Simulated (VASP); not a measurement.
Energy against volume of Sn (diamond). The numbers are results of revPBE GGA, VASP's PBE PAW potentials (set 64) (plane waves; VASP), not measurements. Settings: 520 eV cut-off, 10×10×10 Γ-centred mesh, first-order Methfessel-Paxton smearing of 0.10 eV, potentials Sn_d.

| V (Å³/atom) | E (eV/atom) |
|---|---|
| 36.587 | -3.56148 |
| 37.718 | -3.56556 |
| 38.850 | -3.56272 |
| 39.981 | -3.55398 |

Q: Fit these four points and predict the energy of the run at 35.455 Å³/atom.

A: A cubic in V^(−2/3), the third-order Birch-Murnaghan form, passes through the four points with V0 = 37.79 Å³/atom and B0 = 32 GPa, and gives -3.5493 eV/atom there. The run gave -3.5492 eV/atom, +0.1 meV/atom from the fit; all five points give B0 = 32 GPa.

The compound is Sn in the diamond structure, grey tin, stable below 13 °C. It was relaxed first, which changed the volume by +11 %.
